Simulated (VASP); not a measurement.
Method: optB88-vdW, VASP's PBE PAW potentials (set 64) (plane waves; VASP 6.6.1).

Input for VASP

INCAR:
```
SYSTEM = NbC
PREC = Accurate
ENCUT = 520
EDIFF = 1E-7
NELM = 100
ALGO = Normal
LREAL = .FALSE.
LASPH = .TRUE.
ISMEAR = 1
SIGMA = 0.1
GGA = BO
PARAM1 = 0.1833333333
PARAM2 = 0.22
LUSE_VDW = .TRUE.
AGGAC = 0.0
LMAXMIX = 4
LWAVE = .FALSE.
LCHARG = .FALSE.
ISIF = 2
```

File POSCAR:
```
NbC
1
    0.0000000000     2.2892207163     2.2892207163
    2.2892207163     0.0000000000     2.2892207163
    2.2892207163     2.2892207163     0.0000000000
Nb C
1 1
Direct
  0.0000000000   0.0000000000   0.0000000000
  0.5000000000   0.5000000000   0.5000000000
```

**KPOINTS**
```
K-points
0
G
  14 14 14
```

POTCAR, in this order: Nb_sv C (PBE.64 set). Program: vasp_std.

The run wrote:

**OSZICAR**
```
       N       E                     dE             d eps       ncg     rms          rms(c)
DAV:   1     0.149950692940E+03    0.14995E+03   -0.91929E+03  2496   0.140E+03
DAV:   2    -0.107715738209E+02   -0.16072E+03   -0.15405E+03  2844   0.483E+02
DAV:   3    -0.199145331821E+02   -0.91430E+01   -0.87530E+01  3712   0.924E+01
DAV:   4    -0.204662530095E+02   -0.55172E+00   -0.54575E+00  3788   0.224E+01
DAV:   5    -0.204878057121E+02   -0.21553E-01   -0.21521E-01  3884   0.377E+00    0.126E+01
DAV:   6    -0.166791263100E+02    0.38087E+01   -0.23196E+01  3812   0.393E+01    0.415E+00
DAV:   7    -0.164344330752E+02    0.24469E+00   -0.13286E+00  3752   0.117E+01    0.212E+00
DAV:   8    -0.164346600659E+02   -0.22699E-03   -0.15406E-01  3432   0.439E+00    0.922E-01
DAV:   9    -0.164297499137E+02    0.49102E-02   -0.22926E-02  3640   0.154E+00    0.278E-01
DAV:  10    -0.164303544115E+02   -0.60450E-03   -0.15466E-03  3520   0.456E-01    0.119E-01
DAV:  11    -0.164302584906E+02    0.95921E-04   -0.49424E-04  3356   0.179E-01    0.220E-02
DAV:  12    -0.164302614926E+02   -0.30020E-05   -0.31616E-05  3808   0.579E-02    0.521E-03
DAV:  13    -0.164302606862E+02    0.80645E-06   -0.18977E-06  4180   0.179E-02    0.336E-03
DAV:  14    -0.164302605434E+02    0.14271E-06   -0.33323E-07  2912   0.838E-03    0.609E-04
DAV:  15    -0.164302605068E+02    0.36617E-07   -0.50303E-08  1820   0.330E-03
   1 F= -.16430261E+02 E0= -.16430020E+02  d E =-.720986E-03
```

OUTCAR:
```
------------------------ aborting loop because EDIFF is reached ----------------------------------------
  FORCE on cell =-STRESS in cart. coord.  units (eV):
  Direction    XX          YY          ZZ          XY          YZ          ZX
  --------------------------------------------------------------------------------------
  Total       -2.3030960     -2.3030960     -2.3030960     -0.0000000     -0.0000000      0.0000000
  in kB     -153.7905428   -153.7905428   -153.7905428     -0.0000000     -0.0000000      0.0000000
  external PRESSURE =    -153.7905428 kB  Pullay stress =       0.0000000 kB
  volume of cell :       23.99
      direct lattice vectors                 reciprocal lattice vectors
     0.000000000  2.289220716  2.289220716    -0.218414938  0.218414938  0.218414938
     2.289220716  0.000000000  2.289220716     0.218414938 -0.218414938  0.218414938
     2.289220716  2.289220716  0.000000000     0.218414938  0.218414938 -0.218414938
  FREE ENERGIE OF THE ION-ELECTRON SYSTEM (eV)
  ---------------------------------------------------
  free  energy   TOTEN  =       -16.4302605068 eV

  energy  without entropy=      -16.4295395210  energy(sigma->0) =      -16.43002018
```
(Selected blocks of OUTCAR.)

The compound is NbC in the rock salt structure. This cell is one point of a volume scan, at 1.06 of the reference volume. The electron count is odd and the run is not spin-polarised, which forces a metal.
